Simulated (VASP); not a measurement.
A convergence study with VASP on WS2 (atoms displaced from the space group 194 structure): a few settings are varied, all else stays as given below, so the limit is that of these other settings. The cell's lengths are 1 % over those of the tabulated start and one atom is moved, so it is off equilibrium.

```
CELL_PARAMETERS angstrom
      1.59075    -2.75526     0.00000
      1.59075     2.75526     0.00000
      0.00000     0.00000    12.44320
ATOMIC_POSITIONS crystal
  W  0.33333 0.66667 0.25000
  W  0.66667 0.33333 0.75000
  S  0.33333 0.66667 0.87800
  S  0.66667 0.33333 0.37800
  S  0.66667 0.33333 0.12200
  S  0.35238 0.68571 0.62200
```

Level of theory: LDA (Ceperley-Alder, Perdew-Zunger), VASP's LDA PAW potentials (set 64) (plane waves; VASP 6.6.1). The last row used: ADDGRID = .TRUE., 500 eV cut-off, 9×9×2 Γ-centred mesh, Gaussian smearing of 0.050 eV, potentials W_sv S.

Unless said otherwise, spin-orbit coupling is left out, though it shifts the bands of the heavy elements here. Gaps are read on the run's mesh, which can miss a band edge.

```tsv
setting	E (eV/atom)	pressure (GPa)	largest force (eV/Å)	gap on the mesh (eV)	plane waves
ADDGRID = unset, ENCUT = 200, PREC = Low	-8.6894	-15.90	1.030	1.037	724
ADDGRID = unset, ENCUT = 200, PREC = Normal	-8.6890	-15.94	1.033	1.037	724
ADDGRID = .TRUE., ENCUT = 200, PREC = Normal	-8.6890	-15.93	1.033	1.037	724
ADDGRID = unset, ENCUT = 200, PREC = Accurate	-8.6882	-15.95	1.032	1.037	724
ADDGRID = .TRUE., ENCUT = 200, PREC = Accurate	-8.6882	-15.95	1.032	1.037	724
ADDGRID = unset, ENCUT = 300, PREC = Low	-8.7239	-8.74	1.010	1.024	1320
ADDGRID = unset, ENCUT = 300, PREC = Normal	-8.7235	-8.77	1.014	1.024	1320
ADDGRID = .TRUE., ENCUT = 300, PREC = Normal	-8.7235	-8.77	1.013	1.024	1320
ADDGRID = unset, ENCUT = 300, PREC = Accurate	-8.7235	-8.78	1.014	1.024	1320
ADDGRID = .TRUE., ENCUT = 300, PREC = Accurate	-8.7235	-8.78	1.014	1.024	1320
ADDGRID = unset, ENCUT = 400, PREC = Low	-8.7268	-8.27	1.022	1.023	2004
ADDGRID = unset, ENCUT = 400, PREC = Normal	-8.7263	-8.28	1.021	1.023	2004
ADDGRID = .TRUE., ENCUT = 400, PREC = Normal	-8.7263	-8.28	1.021	1.023	2004
ADDGRID = unset, ENCUT = 400, PREC = Accurate	-8.7264	-8.28	1.021	1.023	2004
ADDGRID = .TRUE., ENCUT = 400, PREC = Accurate	-8.7264	-8.28	1.021	1.023	2004
ADDGRID = unset, ENCUT = 500, PREC = Low	-8.7265	-8.27	1.020	1.023	2792
ADDGRID = unset, ENCUT = 500, PREC = Normal	-8.7265	-8.29	1.022	1.023	2792
ADDGRID = .TRUE., ENCUT = 500, PREC = Normal	-8.7265	-8.29	1.022	1.023	2792
ADDGRID = unset, ENCUT = 500, PREC = Accurate	-8.7265	-8.29	1.022	1.023	2792
ADDGRID = .TRUE., ENCUT = 500, PREC = Accurate	-8.7265	-8.29	1.022	1.023	2792
```

Left out are rungs that failed or repeat a setting and relaxations that didn't move; long series are thinned to 24 rows.

The compound is WS2 in the 2H layered structure. The cell was not relaxed at this level, it is distorted from the ideal structure.
